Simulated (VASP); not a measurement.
A convergence study with VASP on SnTe (rock salt): a few settings are varied, all else stays as given below, so the limit is that of these other settings. The cell's lengths are 1 % over those of the tabulated start and one atom is moved, so it is off equilibrium.

```
SnTe
1.0
    0.00000     3.19160     3.19160
    3.19160     0.00000     3.19160
    3.19160     3.19160     0.00000
Sn Te
1 1
Direct
  0.00000   0.00000   0.00000
  0.49051   0.50949   0.50949
```

Method: LDA (Ceperley-Alder, Perdew-Zunger), VASP's LDA PAW potentials (set 64) (plane waves; VASP 6.6.1). The last row used: 900 eV cut-off, 6×6×6 Γ-centred mesh, Gaussian smearing of 0.050 eV, potentials Sn_d Te_GW.

Unless said otherwise, spin-orbit coupling is left out, though it shifts the bands of the heavy elements here. Gaps are read on the run's mesh, which can miss a band edge. Energies of different potentials or hybrids have different zeros.

```tsv
setting	E (eV/atom)	pressure (GPa)	largest force (eV/Å)	gap on the mesh (eV)	plane waves
ENCUT = 520, POTCAR Sn_d Te	?	?	0.067	0.145	1807
ENCUT = 700, POTCAR Sn_d Te	-4.3966	-2.94	0.067	0.145	2764
ENCUT = 900, POTCAR Sn_d Te	-4.3966	-2.94	0.067	0.145	4002
ENCUT = 300, POTCAR Sn Te	-4.4045	-3.02	0.065	0.147	778
ENCUT = 400, POTCAR Sn Te	-4.4045	-3.02	0.066	0.147	1243
ENCUT = 520, POTCAR Sn Te	-4.4046	-3.01	0.066	0.147	1807
ENCUT = 700, POTCAR Sn Te	-4.4046	-3.01	0.065	0.147	2764
ENCUT = 900, POTCAR Sn Te	-4.4046	-3.01	0.065	0.147	4002
ENCUT = 300, POTCAR Sn_d Te_GW	-4.3997	-3.20	0.068	0.145	778
ENCUT = 400, POTCAR Sn_d Te_GW	-4.4001	?	0.068	0.145	1243
ENCUT = 520, POTCAR Sn_d Te_GW	-4.4001	-3.02	0.068	0.145	1807
ENCUT = 700, POTCAR Sn_d Te_GW	-4.4001	-2.99	0.068	0.145	2764
ENCUT = 900, POTCAR Sn_d Te_GW	-4.4003	-3.05	0.068	0.145	4002
```

**Question.** What belongs in the gaps?

**Answer.** 
- ENCUT = 400, POTCAR Sn_d Te_GW, pressure (GPa): -3.03
- ENCUT = 520, POTCAR Sn_d Te, E (eV/atom): -4.3965
- ENCUT = 520, POTCAR Sn_d Te, pressure (GPa): -2.97

Left out are rungs that failed or repeat a setting and relaxations that didn't move; long series are thinned to 24 rows.

The compound is SnTe in the rock salt structure, which distorts at low temperature. The cell was not relaxed at this level, it is distorted from the ideal structure.
